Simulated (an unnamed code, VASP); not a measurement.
# Cross-check of Ti4O (O/Ti(0001)) between VASP and the unnamed code, part 3 of 3

One calculation is typed for both programs; each brings its own data sets. How far apart do they land? Of the first pair: The structure shown is the start of the unnamed-code relaxation below; VASP solves that cell, so the two are compared at the walk's first step.

VASP 6.6.1 and the unnamed code.

So far. Step 5 (unnamed code: relaxation, PBE): This is the run of step 2 again, met here at its other cell. Step 7 (Differences): The forces differ by 27 meV/Å r.m.s., which is 14.8 % of the r.m.s. force of 0.185 eV/Å (both taken over all components). Where the cell holds vacuum, a pressure given here is an average over it and none of the material.

## 9. VASP: single point, PBE, start cell, pair 3

Level of this step: PBE, no spin polarisation; plane waves and PAW (Ti_sv, O) (VASP).

The same cell, functional, mesh and smearing now go to VASP, with its own data sets.

Contents of INCAR:

```
SYSTEM = Ti8O
PREC = Accurate
ENCUT = 520
EDIFF = 1E-06
NELM = 120
ISMEAR = -1
SIGMA = 0.1
LREAL = .FALSE.
ALGO = Normal
GGA = PE
NBANDS = 126
LASPH = .TRUE.
LORBIT = 11
LWAVE = .FALSE.
LCHARG = .FALSE.
ISIF = 2
LDIPOL = .TRUE.
IDIPOL = 3
DIPOL = 0.5 0.5 0.493
LVHAR = .TRUE.
GGA_COMPAT = .FALSE.
NELMDL = -8
KPAR = 4
```

Contents of POSCAR:

```
Ti8O
1.0
    5.9000000000      0.0000000000      0.0000000000
    2.9500000000      5.1095498824      0.0000000000
    0.0000000000      0.0000000000     26.5080426807
Ti O
16 2
Direct
    0.3333333620      0.3333332758      0.3395195982
    1.0000000000      0.0000000000      0.4278814599
    0.3333333620      0.3333332758      0.5188087316
    1.0000000000      0.0000000000      0.6006206943
    0.3333333563      0.8333332873      0.3395195982
    0.9999999942      0.5000000115      0.4278814599
    0.3333333563      0.8333332873      0.5188087316
    0.9999999942      0.5000000115      0.6006206943
    0.8333333620      0.3333332758      0.3395195982
    0.5000000000      0.0000000000      0.4278814599
    0.8333333620      0.3333332758      0.5188087316
    0.5000000000      0.0000000000      0.6006206943
    0.8333333563      0.8333332873      0.3395195982
    0.4999999942      0.5000000115      0.4278814599
    0.8333333563      0.8333332873      0.5188087316
    0.4999999942      0.5000000115      0.6006206943
    0.1666666321      0.1666667357      0.6604804138
    0.6666666321      0.1666667357      0.6604804138
```

Contents of KPOINTS:

```
Automatic mesh
0
Gamma
6 6 1
0 0 0
```

The projector-augmented-wave data sets are Ti_sv and O (PBE family, release 64).

Run with:

```sh
> mpirun -np 4 vasp_std
```

Numbers of over 12 decimals in the logs are rounded to 6 here.

Log:

```text
[banner, memory and clock lines left out]
running    4 mpi-ranks, on    1 nodes
[...]
|                                                                             |
|               ----> ADVICE to this user running VASP <----                  |
|                                                                             |
|     You have a (more or less) 'large supercell' and for larger cells it     |
|     might be more efficient to use real-space projection operators.         |
|     Therefore, try LREAL= Auto in the INCAR file.                           |
|     Mind: For very accurate calculation, you might also keep the            |
|     reciprocal projection scheme (i.e. LREAL=.FALSE.).                      |
|                                                                             |

 LDA part: xc-table for (Slater+PW92), standard interpolation
 POSCAR, INCAR and KPOINTS ok, starting setup
[...]
entering main loop
       N       E                     dE             d eps       ncg     rms          rms(c)
DAV:   1     0.273258376412E+04    0.27326E+04   -0.10835E+05  3740   0.163E+03
DAV:   2     0.271810615777E+03   -0.24608E+04   -0.24078E+04  3366   0.535E+02
DAV:   3    -0.794686708126E+02   -0.35128E+03   -0.33876E+03  5186   0.177E+02
DAV:   4    -0.155033911021E+03   -0.75565E+02   -0.74473E+02  4736   0.669E+01
[...]
DAV:  43    -0.135193534954E+03   -0.18802E-05   -0.18627E-07  1886   0.150E-03    0.140E-03
DAV:  44    -0.135193536735E+03   -0.17814E-05   -0.12644E-07  1902   0.137E-03    0.969E-04
DAV:  45    -0.135193537381E+03   -0.64590E-06   -0.73116E-08  1836   0.851E-04
   1 F= -.13519354E+03 E0= -.13475403E+03  d E =-.879018E+00
```

OUTCAR, selected parts (step 9):

```text
  Total       -7.1357277    -10.7576109    -20.3677222      0.0000000      1.0132506      0.0000000
  in kB      -14.3066032    -21.5682097    -40.8357682      0.0000000      2.0314922      0.0000000
  external PRESSURE =     -25.5701937 kB  Pullay stress =       0.0000000 kB

 POSITION                                       TOTAL-FORCE (eV/Angst)
 -----------------------------------------------------------------------------------
      2.95000      1.70318      9.00000         0.000000      0.000849      0.618963
      0.00000      0.00000     11.34230         0.000000      0.016621     -0.606863
      2.95000      1.70318     13.75260         0.000000      0.053642     -0.220654
      0.00000      0.00000     15.92128        -0.000000      1.498373      3.859915
      4.42500      4.25796      9.00000         0.000000      0.001189      0.629543
      7.37500      2.55477     11.34230         0.000000     -0.021824     -0.607878
      4.42500      4.25796     13.75260         0.000000     -0.086542     -0.393311
      7.37500      2.55477     15.92128        -0.000000     -1.730605      1.996098
      5.90000      1.70318      9.00000         0.000000      0.000849      0.618963
      2.95000      0.00000     11.34230         0.000000      0.016621     -0.606863
      5.90000      1.70318     13.75260         0.000000      0.053642     -0.220654
      2.95000      0.00000     15.92128        -0.000000      1.498373      3.859915
      7.37500      4.25796      9.00000         0.000000      0.001189      0.629543
      4.42500      2.55477     11.34230         0.000000     -0.021824     -0.607878
[...]
-----------------------------------------------------------------------------------
    total drift:                                0.000010     -0.000012      0.001346

  FREE ENERGIE OF THE ION-ELECTRON SYSTEM (eV)
  ---------------------------------------------------
  free  energy   TOTEN  =      -135.1935373811 eV

  energy  without entropy=     -134.3145197416  energy(sigma->0) =     -134.75402856

[... 3 further parts left out ...]
[key lines of the parts left out:]
E-fermi :  -0.5400
```

## 10. Side by side

Forces on 7 of the 18 atoms, those with the largest forces and the largest differences (eV/Å; atoms numbered as in POSCAR):

```
atom       unnamed x, y, z          VASP x, y, z
 Ti4   0.000, 1.511, 3.885   0.000, 1.498, 3.860
 Ti5   0.000, 0.001, 0.620   0.000, 0.001, 0.630
 Ti8  0.000, -1.743, 2.013  0.000, -1.731, 1.996
Ti12   0.000, 1.511, 3.885   0.000, 1.498, 3.860
Ti16  0.000, -1.743, 2.013  0.000, -1.731, 1.996
 O17  0.000, 0.268, -5.301  0.000, 0.268, -5.276
 O18  0.000, 0.268, -5.301  0.000, 0.268, -5.276
```

The forces differ by 8.8 meV/Å r.m.s., which is 0.6 % of the r.m.s. force of 1.411 eV/Å (both taken over all components). Where the cell holds vacuum, a pressure given here is an average over it and none of the material.

## 11. Summary of results

```yaml
r_m_s_force_difference_single_point_pbe_start_cell_pair_1: 0.56 % of the r.m.s. force
r_m_s_force_difference_single_point_pbe_relaxed_atoms_in_a_fixed_cell_pair_2: 27 meV/Å
r_m_s_force_difference_single_point_pbe_start_cell_pair_3: 0.62 % of the r.m.s. force
```

The r.m.s. force difference is 27 meV/Å (single point, PBE, relaxed atoms in a fixed cell, pair 2), beyond the 12 meV/Å picked in this series as the mark of a large difference. What causes the difference of the single point, PBE, relaxed atoms in a fixed cell, pair 2 pair stays open here. VASP runs on this material, other cells and data sets included, that failed, so that no pair exists: single point, PBE (timeout). How closely two codes agree says nothing of how well the functional describes the real material.

[Lines on the potential files, build, host, timing and source positions are cut from VASP's logs without a mark.]

[Logs are printed without paths, hosts, clocks, repeated set-up lines and the standing remarks that a program may print on its own settings, such as how far it seeks lower states.]

[Hosts, paths, dates, database ids (printed as entryN), source tags and the programs' standing remarks are cut or masked in the printed files.]

[VASP runs that did not converge can be left out without a line of their own.]
